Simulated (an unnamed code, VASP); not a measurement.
# Nb2Al (Nb-Al-Nb stack, (100) layers) in two plane-wave programs

Wanted: the spread between two codes on one cell, functional and k mesh. The cell is taken from a series of runs on this material, whose earlier steps may have relaxed, scaled, displaced or heated it; both programs get it as it stands.

Program: the unnamed code. Level of theory: plane waves, with VASP 6.6.1 beside it; LDA. Results are calculated unless marked as measured.

## 1. Set-up

The cell holds 3 atoms: 2 Nb and 1 Al. Its edges and angles: a = 2.682 Å, b = 2.682 Å, c = 31.900 Å, α = 90.0°, β = 90.0°, γ = 90.0°. It derives from Nb2Al. Vacuum lies along c.

Structure file:

```cif
data_structure
_symmetry_space_group_name_H-M 'P 1'
_symmetry_Int_Tables_number 1
_cell_length_a 2.6816
_cell_length_b 2.6816
_cell_length_c 31.9000
_cell_angle_alpha 90.000
_cell_angle_beta 90.000
_cell_angle_gamma 90.000
_cell_volume 229.39
loop_
_atom_site_label
_atom_site_type_symbol
_atom_site_fract_x
_atom_site_fract_y
_atom_site_fract_z
_atom_site_occupancy
Nb1 Nb 0.00000 0.00000 0.17188 1
Nb2 Nb 0.00000 0.00000 0.29990 1
Al3 Al 0.50000 0.50000 0.23589 1
```

## 2. VASP: zone-centre phonons, LDA

Second derivatives magnify differences that forces hide, and they need a tight electronic threshold.

Lines of VASP's logs that name or quote its potential files are left out.

Contents of INCAR:

```
SYSTEM = Nb2Al
PREC = Accurate
ENCUT = 500
EDIFF = 1E-08
NELM = 120
ISMEAR = -1
SIGMA = 0.1
LREAL = .FALSE.
ALGO = Normal
GGA = PW92
NBANDS = 20
LASPH = .TRUE.
LORBIT = 11
LWAVE = .FALSE.
LCHARG = .FALSE.
ISIF = 2
IBRION = 8
GGA_COMPAT = .FALSE.
NELMDL = -8
KPAR = 2
```

Contents of POSCAR:

```
Nb2Al
1.0
    2.6816017585      0.0000000000      0.0000000000
    0.0000000000      2.6816017585      0.0000000000
    0.0000000000      0.0000000000     31.9000003000
Nb Al
2 1
Direct
    0.0000000000      0.0000000000      0.1718818919
    0.0000000000      0.0000000000      0.2999049375
    0.5000000000      0.5000000000      0.2358934147
```

Contents of KPOINTS:

```
Automatic mesh
0
Gamma
16 16 1
0 0 0
```

Potentials, in the order of the species: Nb_sv and Al (LDA family, release 64).

Launch:

```
$ mpirun -np 2 vasp_std
```

Numbers of over 12 decimals in the logs are rounded to 6 here.

The program printed:

```text
[banner, memory and clock lines left out]
running    2 mpi-ranks, on    1 nodes
 distrk:  each k-point on    1 cores,    2 groups
 distr:  one band on    1 cores,    1 groups

 POSCAR found type information on POSCAR NbAl
 POSCAR found :  2 types and       3 ions
|                                                                             |
|               ----> ADVICE to this user running VASP <----                  |
|                                                                             |
|     You enforced a specific xc type in the INCAR file but a different       |
|     [... a line on the potential file left out ...]
|     I HOPE YOU KNOW WHAT YOU ARE DOING!                                     |
|                                                                             |

 LDA part: xc-table for (Slater(with rela. corr.)+PW92), standard interpolation
 POSCAR, INCAR and KPOINTS ok, starting setup
 FFT: planning ... GRIDC
 FFT: planning ... GRID_SOFT
 FFT: planning ... GRID
 WAVECAR not read
 entering main loop
       N       E                     dE             d eps       ncg     rms          rms(c)
DAV:   1     0.235304371754E+03    0.23530E+03   -0.14691E+04  2456   0.111E+03
DAV:   2    -0.973259535541E+00   -0.23628E+03   -0.22999E+03  2696   0.421E+02
DAV:   3    -0.245547929481E+02   -0.23582E+02   -0.22852E+02  3044   0.919E+01
DAV:   4    -0.269056704726E+02   -0.23509E+01   -0.23060E+01  2864   0.311E+01
DAV:   5    -0.269911244171E+02   -0.85454E-01   -0.84954E-01  3168   0.577E+00
DAV:   6    -0.269946821560E+02   -0.35577E-02   -0.35480E-02  2948   0.105E+00
DAV:   7    -0.269947755835E+02   -0.93427E-04   -0.93170E-04  3112   0.183E-01
DAV:   8    -0.269947809693E+02   -0.53859E-05   -0.53732E-05  3120   0.316E-02    0.108E+01
DAV:   9    -0.247895975753E+02    0.22052E+01   -0.13822E+01  2424   0.232E+01    0.360E+00
DAV:  10    -0.245920980848E+02    0.19750E+00   -0.17399E+00  2280   0.922E+00    0.172E+00
DAV:  11    -0.245704999131E+02    0.21598E-01   -0.19979E-01  3184   0.358E+00    0.858E-01
DAV:  12    -0.245703277448E+02    0.17217E-03   -0.46586E-02  2628   0.147E+00    0.266E-01
DAV:  13    -0.245682231081E+02    0.21046E-02   -0.18505E-02  2536   0.904E-01    0.770E-02
DAV:  14    -0.245685501147E+02   -0.32701E-03   -0.96963E-04  2560   0.278E-01    0.441E-02
[...]
DAV:  24    -0.245702088524E+02   -0.12665E-05   -0.19981E-08  1624   0.679E-04    0.155E-04
DAV:  25    -0.245702092061E+02   -0.35377E-06   -0.65272E-09  1404   0.462E-04    0.107E-04
DAV:  26    -0.245702094081E+02   -0.20194E-06   -0.36453E-09  1344   0.512E-04    0.109E-04
DAV:  27    -0.245702096014E+02   -0.19328E-06   -0.16375E-09  1316   0.340E-04    0.728E-05
DAV:  28    -0.245702096613E+02   -0.59987E-07   -0.46674E-10  1260   0.261E-04    0.381E-05
DAV:  29    -0.245702096814E+02   -0.20080E-07   -0.18939E-10  1260   0.218E-04    0.409E-05
DAV:  30    -0.245702096935E+02   -0.12101E-07   -0.16932E-10  1260   0.133E-04    0.167E-05
DAV:  31    -0.245702096955E+02   -0.19354E-08    0.60536E-11  1248   0.119E-04
   1 F= -.24570210E+02 E0= -.24507640E+02  d E =-.125139E+00
 Linear response reoptimize wavefunctions to high precision
DAV:   1    -0.245702096954E+02    0.83674E-10    0.12383E-10  1264   0.747E-05
 Linear response DOF=           4
 Linear response progress:
  Degree of freedom:   1/  4
       N       E                     dE             d eps       ncg     rms          rms(c)
RMM:   1    -0.472000327695E+00   -0.47200E+00    0.57840E+00  3748   0.384E+01
RMM:   2    -0.378134547278E+00    0.93866E-01   -0.57440E-01  5034   0.519E+00    0.246E-01
RMM:   3    -0.380600311288E+00   -0.24658E-02   -0.48073E-02  6431   0.134E+00    0.122E-01
RMM:   4    -0.381057728950E+00   -0.45742E-03   -0.81812E-03  7281   0.463E-01    0.370E-02
RMM:   5    -0.381816638208E+00   -0.75891E-03   -0.18798E-03  7570   0.202E-01    0.105E-01
RMM:   6    -0.381394470412E+00    0.42217E-03   -0.51201E-04  7143   0.104E-01    0.222E-02
RMM:   7    -0.381367996514E+00    0.26474E-04   -0.19250E-04  7561   0.659E-02    0.748E-03
RMM:   8    -0.381276712299E+00    0.91284E-04   -0.60663E-05  7903   0.351E-02    0.303E-03
RMM:   9    -0.381232431469E+00    0.44281E-04   -0.28064E-05  7887   0.209E-02    0.180E-03
RMM:  10    -0.381226696568E+00    0.57349E-05   -0.16404E-05  8452   0.119E-02    0.608E-04
RMM:  11    -0.381227993167E+00   -0.12966E-05   -0.81379E-06  8159   0.760E-03    0.339E-04
RMM:  12    -0.381229461469E+00   -0.14683E-05   -0.43876E-06  8710   0.481E-03    0.793E-05
RMM:  13    -0.381229463914E+00   -0.24445E-08   -0.26426E-06  8672   0.332E-03    0.131E-04
RMM:  14    -0.381231251616E+00   -0.17877E-05   -0.15022E-06  7493   0.261E-03    0.871E-05
RMM:  15    -0.381230744159E+00    0.50746E-06   -0.10990E-06  7886   0.196E-03    0.698E-05
RMM:  16    -0.381230784942E+00   -0.40783E-07   -0.86370E-07  8760   0.150E-03    0.857E-05
RMM:  17    -0.381231175317E+00   -0.39037E-06   -0.65867E-07  7745   0.123E-03    0.729E-05
RMM:  18    -0.381231142329E+00    0.32988E-07   -0.66651E-07  8744   0.101E-03    0.873E-05
RMM:  19    -0.381231145332E+00   -0.30034E-08   -0.50691E-07  8749   0.863E-04    0.959E-05
RMM:  20    -0.381231395472E+00   -0.25014E-06   -0.43044E-07  7334   0.770E-04    0.890E-05
RMM:  21    -0.381231421738E+00   -0.26266E-07   -0.36685E-07  7919   0.670E-04    0.885E-05
 first order change of Fermi-energy  -0.19059E-02
 force on displaced ion       1 direction 1 :  -2.830   0.000   0.006
 Linear response progress:
  Degree of freedom:   2/  4
       N       E                     dE             d eps       ncg     rms          rms(c)
RMM:   1    -0.798433066462E+00   -0.79843E+00    0.52319E+00  2097   0.378E+01
RMM:   2    -0.733126569604E+00    0.65306E-01   -0.62880E-01  2830   0.541E+00    0.180E-01
RMM:   3    -0.740173644253E+00   -0.70471E-02   -0.51585E-02  3472   0.128E+00    0.188E-01
RMM:   4    -0.740794134278E+00   -0.62049E-03   -0.78298E-03  3729   0.449E-01    0.158E-01
RMM:   5    -0.740795218194E+00   -0.10839E-05   -0.18599E-03  3587   0.251E-01    0.434E-02
RMM:   6    -0.740891160536E+00   -0.95942E-04   -0.54580E-04  4242   0.126E-01    0.208E-02
RMM:   7    -0.740714646993E+00    0.17651E-03   -0.15815E-04  4354   0.619E-02    0.990E-03
RMM:   8    -0.740651163693E+00    0.63483E-04   -0.54089E-05  4521   0.303E-02    0.343E-03
RMM:   9    -0.740605592526E+00    0.45571E-04   -0.21144E-05  4761   0.155E-02    0.104E-03
RMM:  10    -0.740608790517E+00   -0.31980E-05   -0.12374E-05  4755   0.920E-03    0.523E-04
RMM:  11    -0.740604654812E+00    0.41357E-05   -0.54254E-06  4760   0.569E-03    0.263E-04
RMM:  12    -0.740602541983E+00    0.21128E-05   -0.39999E-06  4827   0.366E-03    0.171E-04
RMM:  13    -0.740601618757E+00    0.92323E-06   -0.17743E-06  4425   0.269E-03    0.148E-04
RMM:  14    -0.740602463983E+00   -0.84523E-06   -0.16527E-06  4850   0.189E-03    0.678E-05
RMM:  15    -0.740601372535E+00    0.10914E-05   -0.79979E-07  4567   0.147E-03    0.635E-05
RMM:  16    -0.740601509610E+00   -0.13707E-06   -0.51887E-07  4196   0.119E-03    0.288E-05
RMM:  17    -0.740601397071E+00    0.11254E-06   -0.41167E-07  4716   0.943E-04    0.169E-05
RMM:  18    -0.740601328662E+00    0.68409E-07   -0.28179E-07  4556   0.810E-04    0.869E-06
RMM:  19    -0.740601312462E+00    0.16200E-07   -0.21306E-07  4346   0.712E-04    0.120E-05
RMM:  20    -0.740601200574E+00    0.11189E-06   -0.16119E-07  4460   0.629E-04    0.110E-05
RMM:  21    -0.740601072293E+00    0.12828E-06   -0.10548E-07  4462   0.572E-04    0.827E-06
RMM:  22    -0.740601031179E+00    0.41114E-07   -0.51769E-08  4723   0.522E-04    0.828E-06
RMM:  23    -0.740600971039E+00    0.60141E-07   -0.59023E-08  4675   0.489E-04    0.723E-06
RMM:  24    -0.740600935445E+00    0.35594E-07   -0.15164E-07  4717   0.464E-04    0.708E-06
 first order change of Fermi-energy   0.46262E-01
 force on displaced ion       1 direction 3 :   0.000   0.000  -5.094
 Linear response progress:
  Degree of freedom:   3/  4
       N       E                     dE             d eps       ncg     rms          rms(c)
RMM:   1    -0.409569533291E-02   -0.40957E-02   -0.31933E-03  6603   0.430E-01
RMM:   2    -0.409121153939E-02    0.44838E-05   -0.35168E-04  5822   0.111E-01    0.442E-02
RMM:   3    -0.410535970260E-02   -0.14148E-04   -0.10211E-04  6754   0.481E-02    0.252E-02
RMM:   4    -0.416541507780E-02   -0.60055E-04   -0.38252E-05  6429   0.354E-02    0.443E-03
RMM:   5    -0.416514202978E-02    0.27305E-06   -0.91152E-06  6897   0.131E-02    0.189E-03
RMM:   6    -0.416776564088E-02   -0.26236E-05   -0.20951E-06  7573   0.513E-03    0.577E-04
RMM:   7    -0.416751424870E-02    0.25139E-06   -0.44139E-07  7252   0.229E-03    0.241E-04
RMM:   8    -0.416773806666E-02   -0.22382E-06   -0.16567E-07  8030   0.101E-03    0.125E-04
RMM:   9    -0.416772882709E-02    0.92396E-08   -0.66408E-08  8202   0.480E-04    0.345E-05
 first order change of Fermi-energy   0.74856E-03
 force on displaced ion       3 direction 1 :  -4.851   0.000  -0.000
 Linear response progress:
  Degree of freedom:   4/  4
       N       E                     dE             d eps       ncg     rms          rms(c)
RMM:   1    -0.282636423825E-01   -0.28264E-01   -0.17282E-02  5092   0.110E+00
RMM:   2    -0.239135758497E-01    0.43501E-02   -0.62522E-03  2660   0.484E-01    0.220E-01
RMM:   3    -0.634480411010E-01   -0.39534E-01   -0.22171E-02  3495   0.512E-01    0.972E-01
RMM:   4    -0.219583672868E-01    0.41490E-01   -0.79182E-03  3123   0.413E-01    0.509E-02
RMM:   5    -0.219208564628E-01    0.37511E-04    0.47809E-04  3516   0.165E-01    0.256E-02
RMM:   6    -0.220234267941E-01   -0.10257E-03    0.91030E-04  3906   0.603E-02    0.260E-02
RMM:   7    -0.220336894901E-01   -0.10263E-04    0.10169E-03  3840   0.364E-02    0.128E-02
RMM:   8    -0.220380179240E-01   -0.43284E-05    0.10474E-03  3953   0.205E-02    0.209E-03
RMM:   9    -0.220643603953E-01   -0.26342E-04    0.80261E-04  3604   0.138E-02    0.309E-03
RMM:  10    -0.220811743177E-01   -0.16814E-04    0.63417E-04  4148   0.537E-03    0.142E-03
RMM:  11    -0.220969590456E-01   -0.15785E-04    0.48143E-04  4221   0.333E-03    0.334E-04
RMM:  12    -0.221099903078E-01   -0.13031E-04    0.35869E-04  3790   0.217E-03    0.825E-04
RMM:  13    -0.221187772549E-01   -0.87869E-05    0.27123E-04  4182   0.129E-03    0.167E-04
RMM:  14    -0.221274866474E-01   -0.87094E-05    0.18382E-04  4060   0.136E-03    0.559E-04
[...]
RMM:  25    -0.221453709059E-01   -0.18738E-06    0.30074E-06  4306   0.492E-05    0.134E-06
RMM:  26    -0.221454738277E-01   -0.10292E-06    0.19752E-06  4004   0.477E-05    0.339E-07
RMM:  27    -0.221455296996E-01   -0.55872E-07    0.14101E-06  3953   0.464E-05    0.230E-07
RMM:  28    -0.221455754603E-01   -0.45761E-07    0.95189E-07  3226   0.459E-05    0.454E-07
RMM:  29    -0.221455979651E-01   -0.22505E-07    0.72874E-07  2729   0.457E-05    0.245E-07
RMM:  30    -0.221456128730E-01   -0.14908E-07    0.58112E-07  2600   0.456E-05    0.169E-07
RMM:  31    -0.221456195156E-01   -0.66427E-08    0.51639E-07  2369   0.456E-05    0.106E-07
RMM:  32    -0.221456260598E-01   -0.65442E-08    0.44948E-07  2245   0.456E-05    0.606E-08
 first order change of Fermi-energy  -0.68495E-05
 force on displaced ion       3 direction 3 :  -0.000   0.000 -10.204
 Linear response finished
```

OUTCAR, selected parts (step 2):

```text
ion  position               nearest neighbor table
   1  0.000  0.000  0.172-   3 2.79   3 2.79   3 2.79   3 2.79
   2  0.000  0.000  0.300-   3 2.79   3 2.79   3 2.79   3 2.79
   3  0.500  0.500  0.236-   1 2.79   2 2.79   1 2.79   2 2.79   1 2.79   2 2.79   1 2.79   2 2.79

  LATTYP: Found a simple tetragonal cell.
 ALAT       =     2.6816017585
 C/A-ratio  =    11.8958753659

 Subroutine GETGRP returns: Found 16 space group operations
 (whereof  8 operations were pure point group operations)

The static configuration has the point symmetry C_4v.
 The point group associated with its full space group is D_4h.

 Found     45 irreducible k-points:

   k-points           NKPTS =     45   k-points in BZ     NKDIM =     45   number of bands    NBANDS=     20

   dimension x,y,z NGX =    20 NGY =   20 NGZ =  240
   dimension x,y,z NGXF=    40 NGYF=   40 NGZF=  480

   ENCUT  =  500.0 eV  36.75 Ry    6.06 a.u.   4.89  4.89 58.16*2*pi/ulx,y,z

   NELECT =      29.0000    total number of electrons

 k-points in reciprocal lattice and weights: Automatic mesh
   0.00000000  0.00000000  0.00000000       0.004
   0.06250000  0.00000000  0.00000000       0.016
   0.12500000  0.00000000  0.00000000       0.016
   0.18750000  0.00000000  0.00000000       0.016
   0.25000000  0.00000000  0.00000000       0.016
   0.31250000  0.00000000  0.00000000       0.016
   0.37500000  0.00000000  0.00000000       0.016
   0.43750000  0.00000000  0.00000000       0.016
   0.50000000  0.00000000  0.00000000       0.008
[...]
0.50000000  0.43750000  0.00000000       0.016
   0.50000000  0.50000000  0.00000000       0.004

 average (electrostatic) potential at core
       1 -89.6842       2 -89.6842       3 -79.4401

  Total        0.0030375      0.0030375      0.1346515      0.0000000      0.0000000     -0.0000000
  in kB        0.0212154      0.0212154      0.9404649      0.0000000      0.0000000     -0.0000000
  external PRESSURE =       0.3276319 kB  Pullay stress =       0.0000000 kB

  energy-cutoff  :      500.00
  volume of cell :      229.39
      direct lattice vectors                 reciprocal lattice vectors
     2.681601758  0.000000000  0.000000000     0.372911450  0.000000000  0.000000000
     0.000000000  2.681601758  0.000000000     0.000000000  0.372911450  0.000000000
     0.000000000  0.000000000 31.900000300     0.000000000  0.000000000  0.031347962

 POSITION                                       TOTAL-FORCE (eV/Angst)
 -----------------------------------------------------------------------------------
      0.00000      0.00000      5.48303        -0.000000      0.000000     -0.042221
      0.00000      0.00000      9.56697         0.000000      0.000000      0.042221
      1.34080      1.34080      7.52500         0.000000      0.000000     -0.000000
 -----------------------------------------------------------------------------------
    total drift:                               -0.000000      0.000000     -0.000020

 Eigenvectors and eigenvalues of the dynamical matrix
 ----------------------------------------------------

   1 f  =   10.288790 THz    64.646374 2PiTHz  343.197093 cm-1    42.550997 meV
             X         Y         Z           dx          dy          dz
      0.000000  0.000000  5.483032    -0.000000    0.000000   -0.251870
      0.000000  0.000000  9.566968    -0.000000    0.000000   -0.251870
      1.340801  1.340801  7.525000     0.000000   -0.000000    0.934410

   2 f  =    7.096395 THz    44.587966 2PiTHz  236.710264 cm-1    29.348319 meV
             X         Y         Z           dx          dy          dz
      0.000000  0.000000  5.483032     0.209947   -0.140055    0.000000
      0.000000  0.000000  9.566968     0.209947   -0.140055   -0.000000
      1.340801  1.340801  7.525000    -0.777095    0.518399    0.000000

   3 f  =    7.096395 THz    44.587966 2PiTHz  236.710264 cm-1    29.348319 meV
             X         Y         Z           dx          dy          dz
      0.000000  0.000000  5.483032    -0.140055   -0.209947    0.000000
      0.000000  0.000000  9.566968    -0.140055   -0.209947    0.000000
      1.340801  1.340801  7.525000     0.518399    0.777095    0.000000

   4 f  =    3.656288 THz    22.973134 2PiTHz  121.960637 cm-1    15.121185 meV
             X         Y         Z           dx          dy          dz
      0.000000  0.000000  5.483032     0.000000   -0.000000    0.707107
      0.000000  0.000000  9.566968    -0.000000    0.000000   -0.707107
      1.340801  1.340801  7.525000     0.000000    0.000000   -0.000000

   5 f  =    2.911107 THz    18.291024 2PiTHz   97.104072 cm-1    12.039365 meV
             X         Y         Z           dx          dy          dz
      0.000000  0.000000  5.483032     0.130380   -0.694983   -0.000000
      0.000000  0.000000  9.566968    -0.130380    0.694983    0.000000
      1.340801  1.340801  7.525000     0.000000    0.000000    0.000000

   6 f  =    2.911107 THz    18.291024 2PiTHz   97.104072 cm-1    12.039365 meV
             X         Y         Z           dx          dy          dz
      0.000000  0.000000  5.483032     0.694983    0.130380   -0.000000
      0.000000  0.000000  9.566968    -0.694983   -0.130380    0.000000
      1.340801  1.340801  7.525000    -0.000000   -0.000000    0.000000

   7 f/i=    0.001349 THz     0.008479 2PiTHz    0.045012 cm-1     0.005581 meV
             X         Y         Z           dx          dy          dz
      0.000000  0.000000  5.483032    -0.000000    0.000000    0.660728
      0.000000  0.000000  9.566968    -0.000000    0.000000    0.660728
      1.340801  1.340801  7.525000    -0.000000    0.000000    0.356198

   8 f/i=    0.006353 THz     0.039916 2PiTHz    0.211907 cm-1     0.026273 meV
             X         Y         Z           dx          dy          dz
      0.000000  0.000000  5.483032    -0.637939    0.171292   -0.000000
      0.000000  0.000000  9.566968    -0.637939    0.171292   -0.000000
      1.340801  1.340801  7.525000    -0.344702    0.092556   -0.000000

   9 f/i=    0.006353 THz     0.039916 2PiTHz    0.211907 cm-1     0.026273 meV
             X         Y         Z           dx          dy          dz
      0.000000  0.000000  5.483032    -0.171292   -0.637939    0.000000
      0.000000  0.000000  9.566968    -0.171292   -0.637939    0.000000
      1.340801  1.340801  7.525000    -0.092556   -0.344702    0.000000

 ELASTIC MODULI CONTR FROM IONIC RELAXATION (kBar)
 Direction    XX          YY          ZZ          XY          YZ          ZX
 --------------------------------------------------------------------------------
 XX        -119.1149   -119.1149   -186.1197      0.0000      0.0000      0.0000
 YY        -119.1149   -119.1149   -186.1197      0.0000      0.0000      0.0000
 ZZ        -186.1197   -186.1197   -290.8161      0.0000      0.0000      0.0000
 XY           0.0000      0.0000      0.0000      0.0000      0.0000      0.0000
 YZ           0.0000      0.0000      0.0000      0.0000   -250.6199      0.0000
 ZX           0.0000      0.0000      0.0000      0.0000      0.0000   -197.0792
 --------------------------------------------------------------------------------
```

(Part 1 of 2 ends here.)

[Lines on the potential files, build, host, timing and source positions are cut from VASP's logs without a mark.]

[Logs are printed without paths, hosts, clocks, repeated set-up lines and the standing remarks that a program may print on its own settings, such as how far it seeks lower states.]

[Hosts, paths, dates, database ids (printed as entryN), source tags and the programs' standing remarks are cut or masked in the printed files.]

[VASP runs that did not converge can be left out without a line of their own.]
